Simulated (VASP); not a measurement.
# NaSiPd3 (Pm-3m) in VASP: settings compared

The runs below take NaSiPd3 through single point, with PBE, RPBE+D3(BJ).

Program: VASP 6.6.1. These are calculated values, not measurements. Logs are shortened: lines on timing, memory, paths and dates and some standing lists are left out, and cuts for length are marked.

## 1. The structure

The structure is cubic, space group Pm-3m (No. 221). The conventional cell has a = 4.218 Å, b = 4.218 Å, c = 4.218 Å, α = 90.00°, β = 90.00°, γ = 90.00°. Around Na (site symmetry m-3m) lie 12 Pd at 2.98 Å. Around Pd (site symmetry 4/mmm) lie 2 Si at 2.11 Å. Si (site symmetry m-3m) is surrounded by 6 Pd at 2.11 Å.

The cell was built by a generator and needn't be a form met in nature.

## 2. Single point, PBE

The input, INCAR:

```
SYSTEM = NaSiPd3
PREC     = Accurate       ! precision mode
ENCUT    = 520            ! plane-wave cutoff, eV
EDIFF    = 1E-6           ! SCF threshold, eV
ISMEAR   = -1             ! smearing method
SIGMA    = 0.0351         ! smearing width, eV
LREAL    = .False.        ! projectors in reciprocal space
LASPH    = .True.         ! aspherical terms in the spheres
NELM     = 80             ! most SCF steps
ALGO     = Fast           ! electronic algorithm
ISIF     = 2              ! what is computed and relaxed
LWAVE    = .False.        ! write WAVECAR
LCHARG   = .True.         ! write CHGCAR
GGA      = PE             ! functional
LELF     = .True.         ! ELF
LVHAR    = .True.       
NBANDS   = 28             ! bands
```

The input, KPOINTS:

```
Automatic mesh
0
Gamma
  4 4 4
  0 0 0
```

The input, POSCAR:

```
NaSiPd3
1.0
    4.2183380000      0.0000000000      0.0000000000
    0.0000000000      4.2183380000      0.0000000000
    0.0000000000      0.0000000000      4.2183380000
Na Pd Si
1 3 1
Direct
    0.0000000000      0.0000000000      0.0000000000
    0.0000000000      0.5000000000      0.5000000000
    0.5000000000      0.0000000000      0.5000000000
    0.5000000000      0.5000000000      0.0000000000
    0.5000000000      0.5000000000      0.5000000000
```

Potentials or basis: VASP PAW PBE potentials, release 64 (Na_pv, Pd, Si).

Run with:

```bash
> cat potpaw_PBE.64/Na_pv/POTCAR potpaw_PBE.64/Pd/POTCAR potpaw_PBE.64/Si/POTCAR > POTCAR
> mpirun -np 1 vasp_std > vasp.out
```

OUTCAR:

```text
SYSTEM = NaSiPd3
   PREC = Accurate
   ENCUT = 520
   EDIFF = 1E-6
   ISMEAR = -1
   LREAL = .False.
   LASPH = .True.
   NELM = 80
   ISIF = 2
   GGA = PE

 ion  position               nearest neighbor table
   1  0.000  0.000  0.000-   2 2.98   3 2.98   4 2.98   2 2.98   3 2.98   2 2.98   4 2.98   2 2.98
                             3 2.98   4 2.98   3 2.98   4 2.98
   2  0.000  0.500  0.500-   5 2.11   5 2.11   4 2.98   1 2.98   1 2.98   4 2.98   1 2.98   3 2.98
                             1 2.98   3 2.98   4 2.98   3 2.98   4 2.98   3 2.98
   3  0.500  0.000  0.500-   5 2.11   5 2.11   4 2.98   1 2.98   1 2.98   4 2.98   2 2.98   4 2.98
                             2 2.98   4 2.98   1 2.98   2 2.98   1 2.98   2 2.98
   4  0.500  0.500  0.000-   5 2.11   5 2.11   3 2.98   1 2.98   2 2.98   3 2.98   2 2.98   1 2.98
                             3 2.98   3 2.98   1 2.98   2 2.98   2 2.98   1 2.98
   5  0.500  0.500  0.500-   2 2.11   3 2.11   4 2.11   4 2.11   3 2.11   2 2.11

  LATTYP: Found a simple cubic cell.
 ALAT       =     4.2183380000

  Lattice vectors:

 A1 = (   4.2183380000,   0.0000000000,   0.0000000000)
 A2 = (   0.0000000000,   4.2183380000,   0.0000000000)
 A3 = (   0.0000000000,   0.0000000000,   4.2183380000)

Analysis of symmetry for initial positions (statically):
=====================================================================
 Subroutine PRICEL returns:
 Original cell was already a primitive cell.

 Routine SETGRP: Setting up the symmetry group for a
 simple cubic supercell.

 Subroutine GETGRP returns: Found 48 space group operations
 (whereof 48 operations were pure point group operations)
 out of a pool of 48 trial point group operations.

The static configuration has the point symmetry O_h .

Analysis of symmetry for dynamics (positions and initial velocities):
=====================================================================
 Subroutine PRICEL returns:
 Original cell was already a primitive cell.

 Routine SETGRP: Setting up the symmetry group for a
 simple cubic supercell.

 Subroutine GETGRP returns: Found 48 space group operations
 (whereof 48 operations were pure point group operations)
 out of a pool of 48 trial point group operations.

The dynamic configuration has the point symmetry O_h .

 Subroutine INISYM returns: Found 48 space group operations
 (whereof 48 operations are pure point group operations),
 and found     1 'primitive' translations

----------------------------------------------------------------------------------------

                                     Primitive cell

  volume of cell :      75.0627

  direct lattice vectors                    reciprocal lattice vectors
     4.218338000  0.000000000  0.000000000     0.237060188  0.000000000  0.000000000
     0.000000000  4.218338000  0.000000000     0.000000000  0.237060188  0.000000000
     0.000000000  0.000000000  4.218338000     0.000000000  0.000000000  0.237060188

  length of vectors
     4.218338000  4.218338000  4.218338000     0.237060188  0.237060188  0.237060188

  position of ions in fractional coordinates (direct lattice)
     0.000000000  0.000000000  0.000000000
     0.000000000  0.500000000  0.500000000
     0.500000000  0.000000000  0.500000000
     0.500000000  0.500000000  0.000000000
     0.500000000  0.500000000  0.500000000

  ion indices of the primitive-cell ions
   primitive index   ion index
                 1           1
                 2           2
                 3           3
                 4           4
                 5           5

----------------------------------------------------------------------------------------

 KPOINTS: Automatic mesh

Automatic generation of k-mesh.
 Grid dimensions read from file:
 generate k-points for:    4    4    4

 Generating k-lattice:

  Cartesian coordinates                     Fractional coordinates (reciprocal lattice)
     0.059265047  0.000000000  0.000000000     0.250000000  0.000000000  0.000000000
     0.000000000  0.059265047  0.000000000     0.000000000  0.250000000  0.000000000
     0.000000000  0.000000000  0.059265047     0.000000000  0.000000000  0.250000000

  Length of vectors
     0.059265047  0.059265047  0.059265047

  Shift w.r.t. Gamma in fractional coordinates (k-lattice)
     0.000000000  0.000000000  0.000000000

 Subroutine IBZKPT returns following result:
 ===========================================

 Found     10 irreducible k-points:

 Following reciprocal coordinates:
            Coordinates               Weight
  0.000000  0.000000  0.000000      1.000000
  0.250000  0.000000  0.000000      6.000000
  0.500000  0.000000  0.000000      3.000000
  0.250000  0.250000  0.000000     12.000000
  0.500000  0.250000  0.000000     12.000000
  0.500000  0.500000  0.000000      3.000000
  0.250000  0.250000  0.250000      8.000000
  0.500000  0.250000  0.250000     12.000000
  0.500000  0.500000  0.250000      6.000000
  0.500000  0.500000  0.500000      1.000000
   k-points           NKPTS =     10   k-points in BZ     NKDIM =     10   number of bands    NBANDS=     28
   number of dos      NEDOS =    301   number of ions     NIONS =      5
   total plane-waves  NPLWV =  32768
   dimension x,y,z NGX =    32 NGY =   32 NGZ =   32
   dimension x,y,z NGXF=    64 NGYF=   64 NGZF=   64
   ions per type =               1   3   1
   NGX,Y,Z   is equivalent  to a cutoff of  12.61, 12.61, 12.61 a.u.
   NGXF,Y,Z  is equivalent  to a cutoff of  25.22, 25.22, 25.22 a.u.
 SYSTEM =  NaSiPd3
   PREC   = accura    normal or accurate (medium, high low for compatibility)
   ISTART =      0    job   : 0-new  1-cont  2-samecut
   ICHARG =      2    charge: 1-file 2-atom 10-const
   ISPIN  =      1    spin polarized calculation?
   LNONCOLLINEAR =      F non collinear calculations
   LSORBIT =      F    spin-orbit coupling
   LASPH  =      T    aspherical Exc in radial PAW
   ENCUT  =  520.0 eV  38.22 Ry    6.18 a.u.   7.84  7.84  7.84*2*pi/ulx,y,z
   NELM   =     80;   NELMIN=  2; NELMDL= -5     # of ELM steps
   EDIFF  = 0.1E-05   stopping-criterion for ELM
   LREAL  =      F    real-space projection
   EDIFFG = 0.1E-04   stopping-criterion for IOM
   NSW    =      0    number of steps for IOM
   IBRION =     -1    ionic relax: 0-MD 1-quasi-New 2-CG
   NFREE  =      0    steps in history (QN), initial steepest desc. (CG)
   ISIF   =      2    stress and relaxation
   ISYM   =      2    0-nonsym 1-usesym 2-fastsym
   POTIM  = 0.5000    time-step for ionic-motion
   TEBEG  =    0.0;   TEEND  =   0.0 temperature during run
   PSTRESS=    0.0 pullay stress
   NELECT =      41.0000    total number of electrons
   NUPDOWN=      -1.0000    fix difference up-down
   EMIN   =  10.00;   EMAX   =-10.00  energy-range for DOS
   EFERMI =   0.00;   METHOD = LEGACY
   ISMEAR =    -1;   SIGMA  =   0.04  broadening in eV -4-tet -1-fermi 0-gaus
   EFERMI_NEDOS =   21; number of points for ismear=-14 and -15
   IALGO  =     68    algorithm
   IMIX   =      4    mixing-type and parameters
     AMIX     =   0.40;   BMIX     =  1.00
     AMIX_MAG =   1.60;   BMIX_MAG =  1.00
  volume/ion in A,a.u.               =      15.01       101.31
  Fermi-wavevector in a.u.,A,eV,Ry     =   1.338222  2.528872 24.365822  1.790837
  Thomas-Fermi vector in A             =   2.466709
   LORBIT       =      0    0 simple, 1 ext, 2 COOP (PROOUT), +10 PAW based schemes
   GGA     = PE    functional components
   LHFCALC =     F    Hartree Fock is set to
   AEXX    =    0.0000 exact exchange contribution
   IVDW    =     0    specifies the selected vdW correction
   LEPSILON=     F    determine dielectric tensor
   LRPA    =     F    only Hartree local field effects (RPA)
 non-spin polarized calculation
 RMM-DIIS sequential band-by-band and
  energy-cutoff  :      520.00
  volume of cell :       75.06
 maximum number of plane-waves:      2048
 NGX is ok and might be reduce to    32
   NGX = 15   NGY = 15   NGZ = 15

 number of electron      41.0000003 magnetization

 Free energy of the ion-electron system (eV)
  ---------------------------------------------------
  ext. energy  EPLUGINS =         0.00000000
  ---------------------------------------------------
  free energy    TOTEN  =       -21.43902296 eV

  energy without entropy =      -21.42157727  energy(sigma->0) =      -21.43030012

 E-fermi :   8.5415     XC(G=0): -11.6615

 val. band max:        8.5220775333   @ k =   0.5000   0.2500   0.2500
 cond. band min:       8.6090190552   @ k =   0.2500   0.0000   0.0000
 fundamental gap:      0.0869415219
 Fermi energy:         8.5414731496

 k-point     1 :       0.0000    0.0000    0.0000
  band No.  band energies     occupation
      1     -14.7475      2.00000
      2     -14.7475      2.00000
      3     -14.7475      2.00000
      4      -3.6299      2.00000
      5       2.7443      2.00000
      6       2.7443      2.00000
[... 20 lines left out ...]
     27      15.6737      0.00000
     28      15.6737      0.00000

 k-point     2 :       0.2500    0.0000    0.0000
  band No.  band energies     occupation
      1     -14.7527      2.00000
      2     -14.7479      2.00000
      3     -14.7479      2.00000
      4      -3.2002      2.00000
      5       2.8139      2.00000
      6       2.9778      2.00000
[... 20 lines left out ...]
     27      15.7014      0.00000
     28      16.7210      0.00000

 k-point     3 :       0.5000    0.0000    0.0000
  band No.  band energies     occupation
      1     -14.7578      2.00000
      2     -14.7483      2.00000
      3     -14.7483      2.00000
      4      -2.6260      2.00000
      5       1.7916      2.00000
      6       2.8885      2.00000
[... 182 lines left out ...]
      3     -14.7511      2.00000
      4      -0.8127      2.00000
      5       0.8885      2.00000
      6       0.8885      2.00000
[... 20 lines left out ...]
     27      16.4084      0.00000
     28      18.9562      0.00000

 k-point    10 :       0.5000    0.5000    0.5000
  band No.  band energies     occupation
      1     -14.7532      2.00000
      2     -14.7532      2.00000
      3     -14.7532      2.00000
      4       0.6203      2.00000
      5       0.6625      2.00000
      6       0.6625      2.00000
[... 20 lines left out ...]
     27      19.4832      0.00000
     28      19.5829      0.00000

------------------------ aborting loop because EDIFF is reached ----------------------------------------

  FORCE on cell =-STRESS in cart. coord.  units (eV):
  Direction    XX          YY          ZZ          XY          YZ          ZX
  --------------------------------------------------------------------------------------
  -------------------------------------------------------------------------------------
  Total       17.7403618     17.7403618     17.7403618      0.0000000      0.0000000     -0.0000000
  in kB      378.6595622    378.6595622    378.6595622      0.0000000      0.0000000     -0.0000000
  external PRESSURE =     378.6595622 kB  Pullay stress =       0.0000000 kB

 VOLUME and BASIS-vectors are now :
 -----------------------------------------------------------------------------
  energy-cutoff  :      520.00
  volume of cell :       75.06
      direct lattice vectors                 reciprocal lattice vectors
     4.218338000  0.000000000  0.000000000     0.237060188  0.000000000  0.000000000
     0.000000000  4.218338000  0.000000000     0.000000000  0.237060188  0.000000000
     0.000000000  0.000000000  4.218338000     0.000000000  0.000000000  0.237060188

 POSITION                                       TOTAL-FORCE (eV/Angst)
 -----------------------------------------------------------------------------------
      0.00000      0.00000      0.00000         0.000000      0.000000      0.000000
      0.00000      2.10917      2.10917         0.000000      0.000000      0.000000
      2.10917      0.00000      2.10917         0.000000      0.000000      0.000000
      2.10917      2.10917      0.00000         0.000000      0.000000      0.000000
      2.10917      2.10917      2.10917         0.000000      0.000000      0.000000
 -----------------------------------------------------------------------------------
    total drift:                                0.000000     -0.000000     -0.000000

  FREE ENERGIE OF THE ION-ELECTRON SYSTEM (eV)
  ---------------------------------------------------
  free  energy   TOTEN  =       -21.4390229635 eV

  energy  without entropy=      -21.4215772745  energy(sigma->0) =      -21.43030012
```

Run time: 18 s. Hardware: 1 thread of Intel Xeon Platinum 8488C (Sapphire Rapids), shared host; peak memory 0.18 GiB.

Results:

```
Free energy            : -21.4390 eV
Pressure               : 37.9 GPa
Band gap on the k mesh : none (metal or under the smearing width)
```

Caveat: the k mesh is coarse (spacing up to 0.37 Å⁻¹), so the values aren't converged; the pressure on the cell as given is tens of GPa.

## 3. Single point, RPBE+D3(BJ)

The input, INCAR:

```
PREC = Accurate ; ENCUT = 520
EDIFF = 1E-6 ; ISMEAR = -1
SIGMA = 0.0351 ; LREAL = F
LASPH = T ; NELM = 60
ALGO = Normal ; ISIF = 2
LWAVE = F ; LCHARG = F
GGA = RP ; IVDW = 12
NBANDS = 28
```

The input, KPOINTS:

```
regular mesh
0
Gamma
  4 4 4
```

POSCAR is that of step 2.

Potentials or basis: VASP PAW PBE potentials, release 64 (Na_pv, Pd, Si).

Run with:

```bash
> cat potpaw_PBE.64/Na_pv/POTCAR potpaw_PBE.64/Pd/POTCAR potpaw_PBE.64/Si/POTCAR > POTCAR
> mpirun -np 1 vasp_std > vasp.out
```

It took 14 s on 1 thread of Intel Xeon Platinum 8488C (Sapphire Rapids), shared host; peak memory 0.19 GiB.

The run converged. Its results:

```yaml
Free_energy: -32.6841 eV
Pressure: 8.2 GPa
Band_gap_on_the_k_mesh: none (metal or under the smearing width)
Dispersion_energy_per_atom: -2.729 eV
```

Levels at points of the mesh, in eV from the Fermi level:
| k point | band 18 | band 19 | band 20 | band 21 | band 22 | band 23 |
| --- | --- | --- | --- | --- | --- | --- |
| (0.00, 0.00, 0.00) | -1.92 | -1.75 | -1.75 | -1.75 | -1.45 | 4.75 |
| (0.50, 0.00, 0.00) | -2.67 | -2.24 | -1.92 | 1.18 | 1.18 | 5.22 |
| (0.50, 0.50, 0.00) | -2.73 | -2.20 | -0.32 | -0.32 | 0.12 | 3.34 |
| (0.50, 0.50, 0.50) | -1.79 | -1.79 | 0.08 | 0.08 | 0.08 | 1.71 |

Caveat: the k mesh is coarse (spacing up to 0.37 Å⁻¹), so the values aren't converged; the PAW data sets were made with another functional, which shifts forces and pressure a little; pairwise dispersion overbinds metals, which lowers pressure and volume.

## 4. Single point, PBE

The input, INCAR:

```
SYSTEM = NaSiPd3
PREC = Accurate
ENCUT = 520
EDIFF = 1E-6
ISMEAR = -1
SIGMA = 0.0351
LREAL = .FALSE.
LASPH = .TRUE.
NELM = 80
ALGO = Normal
ISIF = 2
LWAVE = .FALSE.
LCHARG = .TRUE.
GGA = PE
LELF = .TRUE.
LVHAR = .TRUE.
NBANDS = 28
```

The input, KPOINTS:

```
regular mesh
0
G
  6 6 6
  0 0 0
```

POSCAR is that of step 3.

Run with:

```bash
> cat potpaw_PBE.64/Na_pv/POTCAR potpaw_PBE.64/Pd/POTCAR potpaw_PBE.64/Si/POTCAR > POTCAR
> mpirun -np 1 vasp_std > vasp.out
```

Run time: 24 s. Hardware: 1 thread of Intel Xeon Platinum 8488C (Sapphire Rapids), shared host; peak memory 0.19 GiB.

The run converged. Its results:

```yaml
Free_energy: -21.5425 eV
Pressure: 37.2 GPa
Band_gap_on_the_k_mesh: none (metal or under the smearing width)
```

Levels at points of the mesh, in eV from the Fermi level:
```
           k point  band 19  band 20  band 21  band 22  band 23  band 24
(0.00, 0.00, 0.00)    -1.67    -1.67    -1.67    -1.35     4.82     4.82
(0.50, 0.00, 0.00)    -2.14    -1.84     1.25     1.25     5.28     5.35
(0.50, 0.50, 0.00)    -2.10    -0.24    -0.24     0.19     3.41     4.48
(0.50, 0.50, 0.50)    -1.70     0.16     0.16     0.16     1.78     1.78
```

Caveat: the pressure on the cell as given is tens of GPa.

## 5. Summary

```csv
level,k mesh,mesh quality,gap on the mesh (eV),pressure (GPa)
PBE,4 × 4 × 4,coarse,none,37.9
RPBE+D3(BJ),4 × 4 × 4,coarse,none,8.2
PBE,6 × 6 × 6,not flagged,none,37.2
```

Alike in all rows: task single point; potentials or basis VASP PAW PBE potentials, release 64 (Na_pv, Pd, Si); no spin polarisation; cell as given; cutoff (eV) 520; smearing fermi-dirac 0.0351 eV.

Caveats: some runs use coarse meshes; the pressure on the cell as given is tens of GPa (some runs); the PAW data sets were made with another functional, which shifts forces and pressure a little (some runs); pairwise dispersion overbinds metals, which lowers pressure and volume (some runs).

Total energies depend on the potentials used, so only differences within one code and one set of settings carry meaning.
